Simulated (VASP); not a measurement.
# Sr3Li (Pm-3m) in VASP: single point with r2SCAN

Aim: the single point of Sr3Li with r2SCAN.

Everything below comes from runs of VASP 6.6.1. Logs are shortened: lines on timing, memory, paths and dates and some standing lists are left out, and cuts for length are marked.

## Step 1: The cell of the first run

The structure is cubic, space group Pm-3m (No. 221). Conventional cell: a = 5.781 Å, b = 5.781 Å, c = 5.781 Å, α = 90.00°, β = 90.00°, γ = 90.00°. Li (site symmetry m-3m) has 12 Sr at 4.09 Å within 5.4 Å. Sr (site symmetry 4/mmm) has 4 Li at 4.09 Å and 8 Sr at 4.09 Å within 5.4 Å.

## Step 2: Single point, r2SCAN

Contents of POSCAR:

```
Sr3Li
1.0
    5.7807551612      0.0000000000      0.0000000000
    0.0000000000      5.7807551612      0.0000000000
    0.0000000000      0.0000000000      5.7807551612
Li Sr
1 3
Direct
    0.0000000000      0.0000000000      0.0000000000
    0.0000000000      0.5000000000      0.5000000000
    0.5000000000      0.0000000000      0.5000000000
    0.5000000000      0.5000000000      0.0000000000
```

Contents of INCAR.step1:

```
SYSTEM = Sr3Li
PREC = Accurate
ENCUT = 830
ISMEAR = -1
SIGMA = 0.05
LREAL = .False.
LASPH = .True.
NELM = 120
NBANDS = 24
GGA = PE
ALGO = Normal
EDIFF = 1E-5
LWAVE = .True.
LCHARG = .False.
GGA_COMPAT = .False.
```

Contents of INCAR.step2:

```
SYSTEM = Sr3Li
PREC = Accurate
ENCUT = 830
EDIFF = 1E-6
ISMEAR = -1
SIGMA = 0.05
LREAL = .False.
LASPH = .True.
NELM = 120
ALGO = Normal
ISIF = 2
LWAVE = .False.
LCHARG = .False.
METAGGA = R2SCAN
LMIXTAU = .True.
NBANDS = 24
ISTART = 1
GGA_COMPAT = .False.
```

Contents of KPOINTS:

```
regular mesh
0
Gamma
  3 3 3
  0 0 0
```

Potentials or basis: VASP PAW PBE potentials, release 64 (Li_sv, Sr_sv).

Command:

```
cat potpaw_PBE.64/Li_sv/POTCAR potpaw_PBE.64/Sr_sv/POTCAR > POTCAR
cp INCAR.step1 INCAR
mpirun -np 1 vasp_std > vasp.out
cp INCAR.step2 INCAR
mpirun -np 1 vasp_std > vasp.out
```

OUTCAR:

```text
SYSTEM = Sr3Li
   PREC = Accurate
   ENCUT = 830
   EDIFF = 1E-6
   ISMEAR = -1
   LREAL = .False.
   LASPH = .True.
   NELM = 120
   ISIF = 2
   METAGGA = R2SCAN
   ISTART = 1

 ion  position               nearest neighbor table
   1  0.000  0.000  0.000-
   2  0.000  0.500  0.500-   3 4.09   4 4.09   4 4.09   3 4.09   3 4.09   4 4.09   4 4.09   3 4.09

   3  0.500  0.000  0.500-   2 4.09   4 4.09   4 4.09   2 4.09   4 4.09   4 4.09   2 4.09   2 4.09

   4  0.500  0.500  0.000-   2 4.09   3 4.09   2 4.09   3 4.09   3 4.09   3 4.09   2 4.09   2 4.09

  LATTYP: Found a simple cubic cell.
 ALAT       =     5.7807551612

  Lattice vectors:

 A1 = (   5.7807551612,   0.0000000000,   0.0000000000)
 A2 = (   0.0000000000,   5.7807551612,   0.0000000000)
 A3 = (   0.0000000000,   0.0000000000,   5.7807551612)

Analysis of symmetry for initial positions (statically):
=====================================================================
 Subroutine PRICEL returns:
 Original cell was already a primitive cell.

 Routine SETGRP: Setting up the symmetry group for a
 simple cubic supercell.

 Subroutine GETGRP returns: Found 48 space group operations
 (whereof 48 operations were pure point group operations)
 out of a pool of 48 trial point group operations.

The static configuration has the point symmetry O_h .

Analysis of symmetry for dynamics (positions and initial velocities):
=====================================================================
 Subroutine PRICEL returns:
 Original cell was already a primitive cell.

 Routine SETGRP: Setting up the symmetry group for a
 simple cubic supercell.

 Subroutine GETGRP returns: Found 48 space group operations
 (whereof 48 operations were pure point group operations)
 out of a pool of 48 trial point group operations.

The dynamic configuration has the point symmetry O_h .

 Subroutine INISYM returns: Found 48 space group operations
 (whereof 48 operations are pure point group operations),
 and found     1 'primitive' translations

----------------------------------------------------------------------------------------

                                     Primitive cell

  volume of cell :     193.1762

  direct lattice vectors                    reciprocal lattice vectors
     5.780755161  0.000000000  0.000000000     0.172987780  0.000000000  0.000000000
     0.000000000  5.780755161  0.000000000     0.000000000  0.172987780  0.000000000
     0.000000000  0.000000000  5.780755161     0.000000000  0.000000000  0.172987780

  length of vectors
     5.780755161  5.780755161  5.780755161     0.172987780  0.172987780  0.172987780

  position of ions in fractional coordinates (direct lattice)
     0.000000000  0.000000000  0.000000000
     0.000000000  0.500000000  0.500000000
     0.500000000  0.000000000  0.500000000
     0.500000000  0.500000000  0.000000000

  ion indices of the primitive-cell ions
   primitive index   ion index
                 1           1
                 2           2
                 3           3
                 4           4

----------------------------------------------------------------------------------------

 KPOINTS: regular mesh

Automatic generation of k-mesh.
 Grid dimensions read from file:
 generate k-points for:    3    3    3

 Generating k-lattice:

  Cartesian coordinates                     Fractional coordinates (reciprocal lattice)
     0.057662593  0.000000000  0.000000000     0.333333333  0.000000000  0.000000000
     0.000000000  0.057662593  0.000000000     0.000000000  0.333333333  0.000000000
     0.000000000  0.000000000  0.057662593     0.000000000  0.000000000  0.333333333

  Length of vectors
     0.057662593  0.057662593  0.057662593

  Shift w.r.t. Gamma in fractional coordinates (k-lattice)
     0.000000000  0.000000000  0.000000000

 Subroutine IBZKPT returns following result:
 ===========================================

 Found      4 irreducible k-points:

 Following reciprocal coordinates:
            Coordinates               Weight
  0.000000  0.000000  0.000000      1.000000
  0.333333  0.000000  0.000000      6.000000
  0.333333  0.333333  0.000000     12.000000
  0.333333  0.333333  0.333333      8.000000
   k-points           NKPTS =      4   k-points in BZ     NKDIM =      4   number of bands    NBANDS=     24
   number of dos      NEDOS =    301   number of ions     NIONS =      4
   total plane-waves  NPLWV = 157464
   dimension x,y,z NGX =    54 NGY =   54 NGZ =   54
   dimension x,y,z NGXF=   108 NGYF=  108 NGZF=  108
   ions per type =               1   3
   NGX,Y,Z   is equivalent  to a cutoff of  15.53, 15.53, 15.53 a.u.
   NGXF,Y,Z  is equivalent  to a cutoff of  31.06, 31.06, 31.06 a.u.
 SYSTEM =  Sr3Li
   PREC   = accura    normal or accurate (medium, high low for compatibility)
   ISTART =      1    job   : 0-new  1-cont  2-samecut
   ICHARG =      0    charge: 1-file 2-atom 10-const
   ISPIN  =      1    spin polarized calculation?
   LNONCOLLINEAR =      F non collinear calculations
   LSORBIT =      F    spin-orbit coupling
   LASPH  =      T    aspherical Exc in radial PAW
   ENCUT  =  830.0 eV  61.00 Ry    7.81 a.u.  13.58 13.58 13.58*2*pi/ulx,y,z
   NELM   =    120;   NELMIN=  2; NELMDL=  0     # of ELM steps
   EDIFF  = 0.1E-05   stopping-criterion for ELM
   LREAL  =      F    real-space projection
   EDIFFG = 0.1E-04   stopping-criterion for IOM
   NSW    =      0    number of steps for IOM
   IBRION =     -1    ionic relax: 0-MD 1-quasi-New 2-CG
   NFREE  =      0    steps in history (QN), initial steepest desc. (CG)
   ISIF   =      2    stress and relaxation
   ISYM   =      2    0-nonsym 1-usesym 2-fastsym
   POTIM  = 0.5000    time-step for ionic-motion
   TEBEG  =    0.0;   TEEND  =   0.0 temperature during run
   PSTRESS=    0.0 pullay stress
   NELECT =      33.0000    total number of electrons
   NUPDOWN=      -1.0000    fix difference up-down
   EMIN   =  10.00;   EMAX   =-10.00  energy-range for DOS
   EFERMI =   0.00;   METHOD = LEGACY
   ISMEAR =    -1;   SIGMA  =   0.05  broadening in eV -4-tet -1-fermi 0-gaus
   EFERMI_NEDOS =   21; number of points for ismear=-14 and -15
   IALGO  =     38    algorithm
   IMIX   =      4    mixing-type and parameters
     AMIX     =   0.40;   BMIX     =  1.00
     AMIX_MAG =   1.60;   BMIX_MAG =  1.00
  volume/ion in A,a.u.               =      48.29       325.90
  Fermi-wavevector in a.u.,A,eV,Ry     =   0.908367  1.716566 11.226595  0.825131
  Thomas-Fermi vector in A             =   2.032285
   LORBIT       =      0    0 simple, 1 ext, 2 COOP (PROOUT), +10 PAW based schemes
   METAGGA = R2SCAN    functional components
   LHFCALC =     F    Hartree Fock is set to
   AEXX    =    0.0000 exact exchange contribution
   IVDW    =     0    specifies the selected vdW correction
   LEPSILON=     F    determine dielectric tensor
   LRPA    =     F    only Hartree local field effects (RPA)
 non-spin polarized calculation
  energy-cutoff  :      830.00
  volume of cell :      193.18
 maximum number of plane-waves:     10495
 NGX is ok and might be reduce to    54
   NGX = 27   NGY = 27   NGZ = 27

 number of electron      33.0000004 magnetization

 Free energy of the ion-electron system (eV)
  ---------------------------------------------------
  ext. energy  EPLUGINS =         0.00000000
  ---------------------------------------------------
  free energy    TOTEN  =       -47.52370556 eV

  energy without entropy =      -47.48718262  energy(sigma->0) =      -47.50544409

 E-fermi :   1.3091     XC(G=0):  -7.6066

 val. band max:        1.3034044558   @ k =   0.3333   0.3333   0.0000
 cond. band min:       1.4930082951   @ k =   0.3333   0.3333   0.3333
 fundamental gap:      0.1896038393
 Fermi energy:         1.3090959375

 k-point     1 :       0.0000    0.0000    0.0000
  band No.  band energies     occupation
      1     -47.1893      2.00000
      2     -36.7433      2.00000
      3     -36.7168      2.00000
      4     -36.7168      2.00000
      5     -18.1962      2.00000
      6     -18.1962      2.00000
      7     -18.1962      2.00000
      8     -18.0737      2.00000
      9     -18.0737      2.00000
     10     -18.0737      2.00000
     11     -17.9922      2.00000
     12     -17.9922      2.00000
     13     -17.9922      2.00000
     14      -2.3986      2.00000
     15       0.4956      2.00000
     16       1.5007      0.04242
     17       1.5007      0.04242
     18       2.2812      0.00000
     19       2.2812      0.00000
     20       2.2812      0.00000
     21       2.5151      0.00000
     22       2.5151      0.00000
     23       2.5151      0.00000
     24       5.0253      0.00000

 k-point     2 :       0.3333    0.0000    0.0000
  band No.  band energies     occupation
      1     -47.1893      2.00000
      2     -36.7377      2.00000
      3     -36.7224      2.00000
      4     -36.7168      2.00000
      5     -18.1698      2.00000
      6     -18.1698      2.00000
      7     -18.1506      2.00000
      8     -18.0843      2.00000
      9     -18.0843      2.00000
     10     -18.0763      2.00000
     11     -18.0459      2.00000
     12     -18.0086      2.00000
     13     -18.0086      2.00000
     14      -1.7750      2.00000
     15      -0.1543      2.00000
     16       1.0944      1.97309
     17       2.0122      0.00000
     18       2.0122      0.00000
     19       2.1169      0.00000
     20       2.5413      0.00000
     21       2.7427      0.00000
     22       2.7427      0.00000
     23       3.4544      0.00000
     24       4.3716      0.00000

 k-point     3 :       0.3333    0.3333    0.0000
  band No.  band energies     occupation
      1     -47.1893      2.00000
      2     -36.7330      2.00000
      3     -36.7234      2.00000
      4     -36.7203      2.00000
      5     -18.1844      2.00000
      6     -18.1439      2.00000
      7     -18.1393      2.00000
      8     -18.1108      2.00000
      9     -18.0868      2.00000
     10     -18.0773      2.00000
     11     -18.0371      2.00000
     12     -18.0313      2.00000
     13     -17.9950      2.00000
     14      -1.1861      2.00000
     15       0.2532      2.00000
     16       0.3577      2.00000
     17       1.3034      1.05685
     18       2.0262      0.00000
     19       2.2532      0.00000
     20       2.4917      0.00000
     21       2.9350      0.00000
     22       2.9611      0.00000
     23       3.5134      0.00000
     24       3.6685      0.00000

 k-point     4 :       0.3333    0.3333    0.3333
  band No.  band energies     occupation
      1     -47.1893      2.00000
      2     -36.7300      2.00000
      3     -36.7233      2.00000
      4     -36.7233      2.00000
      5     -18.2282      2.00000
      6     -18.1582      2.00000
      7     -18.1582      2.00000
      8     -18.1542      2.00000
      9     -18.0451      2.00000
     10     -18.0451      2.00000
     11     -18.0234      2.00000
     12     -17.9987      2.00000
     13     -17.9987      2.00000
     14      -0.6591      2.00000
     15       0.5724      2.00000
     16       0.7317      1.99998
     17       0.7317      1.99998
     18       1.4930      0.04929
     19       1.8772      0.00002
     20       1.8772      0.00002
     21       2.4531      0.00000
     22       3.5914      0.00000
     23       3.5914      0.00000
     24       4.2654      0.00000

------------------------ aborting loop because EDIFF is reached ----------------------------------------

  FORCE on cell =-STRESS in cart. coord.  units (eV):
  Direction    XX          YY          ZZ          XY          YZ          ZX
  --------------------------------------------------------------------------------------
  -------------------------------------------------------------------------------------
  Total        0.0010140      0.0010140      0.0010140      0.0000000      0.0000000      0.0000000
  in kB        0.0084103      0.0084103      0.0084103      0.0000000      0.0000000      0.0000000
  external PRESSURE =       0.0084103 kB  Pullay stress =       0.0000000 kB

 VOLUME and BASIS-vectors are now :
 -----------------------------------------------------------------------------
  energy-cutoff  :      830.00
  volume of cell :      193.18
      direct lattice vectors                 reciprocal lattice vectors
     5.780755161  0.000000000  0.000000000     0.172987780  0.000000000  0.000000000
     0.000000000  5.780755161  0.000000000     0.000000000  0.172987780  0.000000000
     0.000000000  0.000000000  5.780755161     0.000000000  0.000000000  0.172987780

 POSITION                                       TOTAL-FORCE (eV/Angst)
 -----------------------------------------------------------------------------------
      0.00000      0.00000      0.00000         0.000000      0.000000      0.000000
      0.00000      2.89038      2.89038         0.000000      0.000000      0.000000
      2.89038      0.00000      2.89038         0.000000      0.000000      0.000000
      2.89038      2.89038      0.00000         0.000000      0.000000      0.000000
 -----------------------------------------------------------------------------------
    total drift:                                0.000000      0.000000      0.000000

  FREE ENERGIE OF THE ION-ELECTRON SYSTEM (eV)
  ---------------------------------------------------
  free  energy   TOTEN  =       -47.5237055632 eV

  energy  without entropy=      -47.4871826220  energy(sigma->0) =      -47.50544409
```

It took 3.3 min on 1 thread of Intel Xeon 8481C, shared host; peak memory 0.44 GiB.

Results:

| Quantity | Value |
| --- | --- |
| Free energy | -47.5237 eV |
| Pressure | 0.0 GPa |
| Band gap on the k mesh | zero (an odd number of electrons rules out a gap without spin polarisation) |

Levels at points of the mesh, in eV from the Fermi level:
| k point | band 13 | band 14 | band 15 | band 16 | band 17 | band 18 | band 19 | band 20 |
| --- | --- | --- | --- | --- | --- | --- | --- | --- |
| (0.00, 0.00, 0.00) | -19.30 | -3.71 | -0.81 | 0.19 | 0.19 | 0.97 | 0.97 | 0.97 |

Caveat: the k points lie up to 0.36 Å⁻¹ apart, too coarse for converged energies and pressures of a metal; the PAW data sets were made with another functional, which shifts forces and pressure a little.

The gap in the log of VASP goes by the Fermi energy; the results here count the filled bands.